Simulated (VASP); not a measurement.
Consider the following.

```
MnSb
1.0
    3.49682     0.00000     0.00000
    0.00000     3.49682     0.00000
    0.00000     0.00000     3.49682
Mn Sb
1 1
Direct
  0.00000   0.00000   0.00000
  0.50000   0.50000   0.50000
```
Starting moments (μB, in the order of the record's atoms Mn Sb): 4.1 -0.2.

Computed with r2SCAN meta-GGA, VASP's PBE PAW potentials (set 64) (plane waves; VASP 6.6.1). Run with 400 eV cut-off, 12×12×12 Γ-centred mesh, tetrahedra with Blöchl corrections, potentials Mn_pv Sb.

Unless said otherwise, spin-orbit coupling is left out, though it shifts the bands of the heavy elements here.

### Question
Predict the cell moment, energy per atom (σ→0), band gap (over mesh and band path) with the smallest direct gap where there is one.

### Answer

The band gap (over mesh and band path) is none (metal, semimetal or under 0.01 eV) and the cell moment comes out as 3.93 μB. The energy per atom (σ→0) is -20.084 eV/atom.

### Question
Give the moment on each site (PAW-sphere projection).

### Answer

| site | moment (μB) |
|---|---|
| Mn1 | 4.06 |
| Sb2 | -0.19 |

The absolute energy has meaning only against runs of the same code, potentials and settings.

The structure was generated: MnSb was put into the CsCl type type (Pm-3m), which need not be its known phase. It was relaxed first, which changed the volume by -9 %.
